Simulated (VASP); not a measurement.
Calculation: PBEsol GGA, VASP's PBE PAW potentials (set 64) (plane waves; VASP).

Input for VASP

**INCAR**
```
# general
SYSTEM   =  MnSb
PREC     =  Accurate
ENCUT    =  400
LREAL    =  F
LASPH    =  T

# electronic loop
EDIFF    =  1E-6   # SCF stop (eV)
NELM     =  100   # most electronic steps
ALGO     =  Normal   # blocked Davidson
LMAXMIX  =  4

# smearing
ISMEAR   =  1
SIGMA    =  0.1   # width (eV)

# functional
GGA      =  PS   # PBEsol

# spin
ISPIN    =  2   # spin-polarised
MAGMOM   =  2*3.6 2*0.0

# ions
IBRION   =  2   # conjugate gradients
NSW      =  60   # most ionic steps
ISIF     =  3
EDIFFG   =  -0.02   # ionic stop

# output
LWAVE    =  F
LCHARG   =  F
LORBIT   =  10
```

File POSCAR:
```
MnSb
1
    1.9801703806    -3.4297557791     0.0000000000
    1.9801703806     3.4297557791     0.0000000000
    0.0000000000     0.0000000000     5.4579746101
Mn Sb
2 2
Direct
  0.0000000000   1.0000000000   0.5000000000
  0.0000000000   1.0000000000   0.0000000000
  0.3333330000   0.6666670000   0.2500000000
  0.6666670000   0.3333330000   0.7500000000
```

**KPOINTS**
```
Automatic
0
G
 8 8 5
```

POTCAR, in this order: Mn_pv Sb (PBE.64 set). Program: vasp_std.

The resulting files:

**OSZICAR**
```
       N       E                     dE             d eps       ncg     rms          rms(c)
DAV:   1     0.278890983373E+03    0.27889E+03   -0.16821E+04  3576   0.117E+03
DAV:   2    -0.157555743257E+02   -0.29465E+03   -0.28383E+03  3264   0.352E+02
DAV:   3    -0.301717909992E+02   -0.14416E+02   -0.14030E+02  3604   0.879E+01
DAV:   4    -0.304545082727E+02   -0.28272E+00   -0.28172E+00  3462   0.122E+01
DAV:   5    -0.304605260957E+02   -0.60178E-02   -0.60166E-02  3546   0.202E+00    0.172E+01
DAV:   6    -0.313564300721E+02   -0.89590E+00   -0.30104E+01  3364   0.560E+01    0.182E+01
DAV:   7    -0.285018997743E+02    0.28545E+01   -0.12793E+01  3250   0.391E+01    0.587E+00
DAV:   8    -0.285113173114E+02   -0.94175E-02   -0.65497E-01  3254   0.464E+00    0.234E+00
DAV:   9    -0.284889170217E+02    0.22400E-01   -0.12465E-01  3370   0.303E+00    0.864E-01
DAV:  10    -0.284892693930E+02   -0.35237E-03   -0.88433E-03  3426   0.777E-01    0.476E-01
DAV:  11    -0.284892377130E+02    0.31680E-04   -0.70455E-04  3412   0.183E-01    0.223E-01
DAV:  12    -0.284892394163E+02   -0.17033E-05   -0.25058E-04  3554   0.137E-01    0.105E-01
DAV:  13    -0.284892295188E+02    0.98975E-05   -0.85229E-05  3452   0.711E-02    0.471E-02
DAV:  14    -0.284892322743E+02   -0.27555E-05   -0.86088E-06  3370   0.232E-02    0.172E-02
DAV:  15    -0.284892315217E+02    0.75260E-06   -0.93004E-07  1726   0.878E-03
   1 F= -.28489232E+02 E0= -.28489859E+02  d E =-.284892E+02  mag=     5.5609
       N       E                     dE             d eps       ncg     rms          rms(c)
DAV:   1    -0.285444391411E+02   -0.55207E-01   -0.62406E-01  3258   0.899E+00    0.229E+00
DAV:   2    -0.285658716475E+02   -0.21433E-01   -0.70445E-01  3314   0.923E+00    0.290E+00
DAV:   3    -0.284911270616E+02    0.74745E-01   -0.19628E-01  3298   0.497E+00    0.323E-01
DAV:   4    -0.284906963044E+02    0.43076E-03   -0.80053E-03  3194   0.454E-01    0.235E-01
DAV:   5    -0.284901351478E+02    0.56116E-03   -0.19547E-03  3432   0.395E-01    0.559E-02
DAV:   6    -0.284901336908E+02    0.14570E-05   -0.65419E-05  3240   0.597E-02    0.336E-02
DAV:   7    -0.284901428479E+02   -0.91570E-05   -0.11924E-05  3364   0.277E-02    0.136E-02
DAV:   8    -0.284901436473E+02   -0.79943E-06   -0.76950E-07  1774   0.765E-03
   2 F= -.28490144E+02 E0= -.28490553E+02  d E =-.912126E-03  mag=     5.6089
       N       E                     dE             d eps       ncg     rms          rms(c)
DAV:   1    -0.284914605401E+02   -0.13177E-02   -0.14696E-02  3262   0.137E+00    0.354E-01
DAV:   2    -0.284919869710E+02   -0.52643E-03   -0.16561E-02  3318   0.141E+00    0.444E-01
DAV:   3    -0.284902121030E+02    0.17749E-02   -0.47529E-03  3300   0.782E-01    0.517E-02
DAV:   4    -0.284901961764E+02    0.15927E-04   -0.19909E-04  3224   0.707E-02    0.360E-02
DAV:   5    -0.284901781100E+02    0.18066E-04   -0.48760E-05  3414   0.613E-02    0.986E-03
DAV:   6    -0.284901782250E+02   -0.11500E-06   -0.12449E-06  2016   0.897E-03
   3 F= -.28490178E+02 E0= -.28490620E+02  d E =-.946703E-03  mag=     5.6016
       N       E                     dE             d eps       ncg     rms          rms(c)
DAV:   1    -0.284920593607E+02   -0.18813E-02   -0.45383E-02  3212   0.164E+00    0.314E-01
DAV:   2    -0.284909122755E+02    0.11471E-02   -0.35809E-03  3352   0.672E-01    0.198E-01
DAV:   3    -0.284906198797E+02    0.29240E-03   -0.16315E-03  3416   0.426E-01    0.141E-01
DAV:   4    -0.284904510713E+02    0.16881E-03   -0.41897E-04  3238   0.204E-01    0.356E-02
DAV:   5    -0.284904494010E+02    0.16702E-05   -0.25691E-05  3412   0.368E-02    0.172E-02
DAV:   6    -0.284904512191E+02   -0.18180E-05   -0.34732E-06  2694   0.174E-02    0.638E-03
DAV:   7    -0.284904525526E+02   -0.13335E-05   -0.33581E-07  1596   0.511E-03    0.240E-03
DAV:   8    -0.284904526650E+02   -0.11248E-06   -0.82350E-08  1584   0.227E-03
   4 F= -.28490453E+02 E0= -.28490922E+02  d E =-.274440E-03  mag=     5.5982
       N       E                     dE             d eps       ncg     rms          rms(c)
DAV:   1    -0.284920851344E+02   -0.16326E-02   -0.43564E-02  3212   0.160E+00    0.308E-01
DAV:   2    -0.284909844907E+02    0.11006E-02   -0.34770E-03  3350   0.663E-01    0.195E-01
DAV:   3    -0.284907009644E+02    0.28353E-03   -0.15824E-03  3418   0.419E-01    0.139E-01
DAV:   4    -0.284905383214E+02    0.16264E-03   -0.40413E-04  3238   0.200E-01    0.352E-02
DAV:   5    -0.284905367414E+02    0.15800E-05   -0.24742E-05  3408   0.361E-02    0.169E-02
DAV:   6    -0.284905386224E+02   -0.18809E-05   -0.33329E-06  2672   0.171E-02    0.626E-03
DAV:   7    -0.284905399381E+02   -0.13158E-05   -0.32133E-07  1578   0.499E-03    0.235E-03
DAV:   8    -0.284905400482E+02   -0.11006E-06   -0.78642E-08  1568   0.221E-03
   5 F= -.28490540E+02 E0= -.28491044E+02  d E =-.361823E-03  mag=     5.5953
```

OUTCAR:
```
------------------------ aborting loop because EDIFF is reached ----------------------------------------
  FORCE on cell =-STRESS in cart. coord.  units (eV):
  Direction    XX          YY          ZZ          XY          YZ          ZX
  --------------------------------------------------------------------------------------
  Total        0.0009241      0.0009241      0.0035874     -0.0000000      0.0000000      0.0000000
  in kB        0.0198661      0.0198661      0.0771252     -0.0000000      0.0000000      0.0000000
  external PRESSURE =       0.0389524 kB  Pullay stress =       0.0000000 kB
  volume of cell :       74.52
      direct lattice vectors                 reciprocal lattice vectors
     1.989004405 -3.445056759  0.000000000     0.251382048 -0.145135490 -0.000000000
     1.989004405  3.445056759 -0.000000000     0.251382048  0.145135490 -0.000000000
     0.000000000 -0.000000000  5.437942720     0.000000000  0.000000000  0.183893073
 POSITION                                       TOTAL-FORCE (eV/Angst)
 -----------------------------------------------------------------------------------
      0.00000     -0.00000      2.71897         0.000000     -0.000000      0.000000
      0.00000      0.00000      0.00000         0.000000     -0.000000      0.000000
      1.98900      1.14835      1.35949        -0.000000      0.000000      0.000000
      1.98900     -1.14835      4.07846         0.000000     -0.000000      0.000000
 -----------------------------------------------------------------------------------
    total drift:                                0.000000      0.000000      0.000000
  FREE ENERGIE OF THE ION-ELECTRON SYSTEM (eV)
  ---------------------------------------------------
  free  energy   TOTEN  =       -28.4905400482 eV

  energy  without entropy=      -28.4920514111  energy(sigma->0) =      -28.49104384

 total charge

# of ion       s       p       d       tot
------------------------------------------
    1        0.303   6.269   5.148  11.720
    2        0.303   6.269   5.148  11.720
    3        1.121   1.320   0.064   2.506
    4        1.121   1.320   0.064   2.506
--------------------------------------------------
tot          2.849  15.178  10.425  28.452

 magnetization (x)

# of ion       s       p       d       tot
------------------------------------------
    1        0.028   0.027   2.775   2.830
    2        0.028   0.027   2.775   2.830
    3       -0.005  -0.110   0.006  -0.109
    4       -0.005  -0.110   0.006  -0.109
--------------------------------------------------
tot          0.045  -0.166   5.563   5.441

 reached required accuracy - stopping structural energy minimisation
```
(Selected blocks of OUTCAR.)

File CONTCAR:
```
MnSb
   1.00000000000000
     1.9890044046736604   -3.4450567585987524    0.0000000000000000
     1.9890044046736604    3.4450567585987524   -0.0000000000000000
     0.0000000000000000   -0.0000000000000000    5.4379427201230017
  Mn              Sb
     2     2
Direct
     0.0000000000000000    0.0000000000000000    0.5000000000000000
     0.0000000000000000    0.0000000000000000    0.0000000000000000
     0.3333330000000032    0.6666669999999968    0.2500000000000000
     0.6666669999999968    0.3333330000000032    0.7500000000000000
```

The moments were started parallel, and other spin orders were not tried in this run.

The compound is MnSb in the NiAs type structure. This run relaxes it. Symmetry was kept, so distortions that lower it aren't found. The start is the result of an earlier pass.
